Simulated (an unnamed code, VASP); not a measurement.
# TiSeS: VASP beside the unnamed code, part 2 of 2

Aim: how closely do two programs agree when they are given the same cell, functional and k mesh? Of the first pair: The structure shown is the start of the unnamed-code relaxation below; VASP solves that cell, so the two are compared at the walk's first step.

VASP 6.6.1 and the unnamed code.

So far. Step 6 (VASP: single point, PBEsol, relaxed cell, pair 2): The run ends at a pressure of -0.01 GPa, with forces up to 0.031 eV/Å.

## Step 9: unnamed code: relaxation, PBEsol

Level of this step: the unnamed code beside VASP: Kohn-Sham DFT, plane waves, PBEsol (unnamed code).

The two programs are compared at the cell with which this relaxation starts, whose forces are those of its first step.

The structure compared here is the start of the unnamed-code relaxation; VASP solves that cell, so the two are compared at the walk's first step.

The input, input.yaml:

```yaml
crystal:
  lattice:
    - [3.404730566, 0.0, 0.0]
    - [-1.702365283, 2.9485831632, 0.0]
    - [0.0, 0.0, 30.0]
  atoms:
    - { symbol: Ti, position: [0.0, 0.0, 0.3353156786] }
    - { symbol: S, position: [0.3333333333, 0.6666666667, 0.380284383] }
    - { symbol: Se, position: [0.6666666667, 0.3333333333, 0.2810666051] }
  periodic: [true, true, false]
kpoints:
  mp_grid: { grid: [15, 15, 1] }
hamiltonian:
  xc: pbesol
  pseudopotentials: { kind: paw, paw: { folder: soft_1 }, xc_functional: pbe }
scf:
  occupations: { method: gaussian, width: 0.1 }
output:
  forces: true
  stress: true
  eigenvalues: true
  write_density: true
  write_potential: true
  elf: true
  volumetric_format: npy
relax:
  adjacent_minimum: "off"
  f_tol: 0.005
  max_steps: 80
  cell: { stress_2d_tol: 0.02 }
```

Launch:

```
$ dft run input.yaml --threads 8 --pin off --max-ram 16384MiB --backend cpu --events-out ev --progress --plain --runs-dir out
```

Numbers of over 12 decimals in the logs are rounded to 6 here.

The log of the run:

```text
[...]
Crystal: 3 atoms, lattice volume = 301.174 Å³
Basis set: ecut = 420 eV, 5909 PW (Γ), exchange–correlation on 48×48×432 points (8 copies of the dense FFT grid, shifted against one another)
Bands: 21, of which v1, the nominal top of the filled ones, is band 17 counted from 1 (16 counted from 0)
Symmetry: 6 space group operations
[...]
k-points: 27 of 225 (time reversal used)
[...]
k-point 26: bands = [... 13 lower, -9.6103, -8.3126, -7.9629, -7.8273, -4.2298, -3.9409, -3.8438, -2.3700]
--- Relaxed structure (3 steps of the walk, 3 accepted, 1 SCFs on fresh bases) ---
[...]
cell:  # Å, volume = 301.8194 Å³
    - [3.408377, 0.0, 0]
    - [-1.704189, 2.951741, 0]
    - [0, 0, 30.0]
  atoms:
    - { symbol: Ti, position: [0, 0, 0.335314] }
    - { symbol: S, position: [0.333333, 0.666667, 0.380173] }
    - { symbol: Se, position: [0.666667, 0.333333, 0.281179] }
[key lines of the parts left out:]
SCF converged after 8 iterations
Free energy (F): -8786.706424 eV
Fermi energy:    -5.444282 eV
P = ½ c Tr σ = 0.0157 N/m
```

The job ended after 8.9 s (8 threads of Intel Xeon Platinum 8581C at 2.10GHz (Emerald Rapids), shared host; peak memory 0.89 GiB).

## Step 10: VASP: single point, PBEsol, start cell, pair 3

The same cell, functional, mesh and smearing now go to VASP, with its own data sets.

The input, INCAR:

```
SYSTEM = TiSeS
PREC = Accurate
ENCUT = 400
EDIFF = 1E-06
NELM = 120
ISMEAR = 0
SIGMA = 0.1
LREAL = .FALSE.
ALGO = Normal
GGA = PS
NBANDS = 18
LASPH = .TRUE.
LORBIT = 11
LWAVE = .FALSE.
LCHARG = .FALSE.
ISIF = 2
LDIPOL = .TRUE.
IDIPOL = 3
DIPOL = 0.5 0.5 0.332
LVHAR = .TRUE.
GGA_COMPAT = .FALSE.
NELMDL = -8
KPAR = 2
```

The input, POSCAR:

```
TiSeS
1.0
    3.4047310000      0.0000000000      0.0000000000
   -1.7023650000      2.9485830000      0.0000000000
    0.0000000000      0.0000000000     30.0000000000
Ti S Se
1 1 1
Direct
    0.0000000000      0.0000000000      0.3353156667
    0.3333333333      0.6666666667      0.3802843667
    0.6666666667      0.3333333333      0.2810666000
```

The input, KPOINTS:

```
Automatic mesh
0
Gamma
15 15 1
0 0 0
```

PAW data sets: Ti_sv, S and Se (PBE family, release 64).

Launch:

```
$ mpirun -np 2 vasp_std
```

The log of the run:

```text
[... set-up lines as in an earlier step ...]
 entering main loop
       N       E                     dE             d eps       ncg     rms          rms(c)
DAV:   1     0.156403800497E+03    0.15640E+03   -0.96758E+03  1204   0.826E+02
DAV:   2    -0.330152562311E+00   -0.15673E+03   -0.15283E+03  1298   0.230E+02
DAV:   3    -0.225455672797E+02   -0.22215E+02   -0.22095E+02  1716   0.796E+01
DAV:   4    -0.234509315584E+02   -0.90536E+00   -0.90334E+00  1354   0.153E+01
[...]
DAV:  27    -0.202466676912E+02   -0.42618E-05   -0.19832E-07   866   0.257E-03    0.506E-04
DAV:  28    -0.202466690224E+02   -0.13312E-05   -0.33040E-08   772   0.102E-03    0.354E-04
DAV:  29    -0.202466698487E+02   -0.82631E-06   -0.24849E-08   694   0.729E-04
   1 F= -.20246670E+02 E0= -.20244441E+02  d E =-.445849E-02
```

Parts of OUTCAR (step 10):

```text
  Total        0.0086517      0.0086517     -0.0539331      0.0000000     -0.0000000      0.0000000
  in kB        0.0460252      0.0460252     -0.2869122      0.0000000     -0.0000000      0.0000000
  external PRESSURE =      -0.0649539 kB  Pullay stress =       0.0000000 kB

 POSITION                                       TOTAL-FORCE (eV/Angst)
 -----------------------------------------------------------------------------------
      0.00000      0.00000     10.05947         0.000000      0.000000      0.004223
      0.00000      1.96572     11.40853        -0.000000      0.000000      0.011208
      1.70237      0.98286      8.43200        -0.000000      0.000000     -0.015431
 -----------------------------------------------------------------------------------
    total drift:                                0.000000      0.000000      0.000384

  FREE ENERGIE OF THE ION-ELECTRON SYSTEM (eV)
  ---------------------------------------------------
  free  energy   TOTEN  =       -20.2466698487 eV

  energy  without entropy=      -20.2422113583  energy(sigma->0) =      -20.24444060

[... 3 further parts left out ...]
[key lines of the parts left out:]
E-fermi :  -3.3110
```

The run ends at a pressure of -0.01 GPa, with forces up to 0.015 eV/Å.

## Step 11: Differences

What differs besides the data sets and the points named for the pairs above, as far as they apply: the data sets hold 34 valence electrons in the unnamed code (on its PAW soft_1 files) and 24 in VASP; the cutoff is 420 eV in the unnamed code and 400 eV in VASP. Total energies have different zeros and are not compared.

The largest component of a force difference here is 32 meV/Å. Where the cell holds vacuum, a pressure given here is an average over it and none of the material.

## Step 12: What came out

```
r.m.s. force difference (single point, PBEsol, start cell, pair 1)   : 1.9 % of the r.m.s. force
r.m.s. force difference (single point, PBEsol, relaxed cell, pair 2) : 14 meV/Å
r.m.s. force difference (single point, PBEsol, start cell, pair 3)   : 14 meV/Å
```

What this shows: The r.m.s. force difference is 14 meV/Å (single point, PBEsol, start cell, pair 3), beyond the 12 meV/Å picked in this series as the mark of a large difference. The data sets hold unlike numbers of valence electrons (34 in the unnamed code and 24 in VASP), so part of the differences may come from the potentials. Single point, PBEsol, relaxed cell, pair 2, VASP with the data sets Ti, S and Se_sv_GW and a cutoff of 620 eV: r.m.s. force difference goes from 14 to 30 meV/Å. What causes the difference of the single point, PBEsol, start cell, pair 3 pair stays open here. 2 further pairs of this series are not shown here. How closely two codes agree says nothing of how well the functional describes the real material.

[Lines on the potential files, build, host, timing and source positions are cut from VASP's logs without a mark.]

[Logs are printed without paths, hosts, clocks, repeated set-up lines and the standing remarks that a program may print on its own settings, such as how far it seeks lower states.]

[Hosts, paths, dates, database ids (printed as entryN), source tags and the programs' standing remarks are cut or masked in the printed files.]

[VASP runs that did not converge can be left out without a line of their own.]
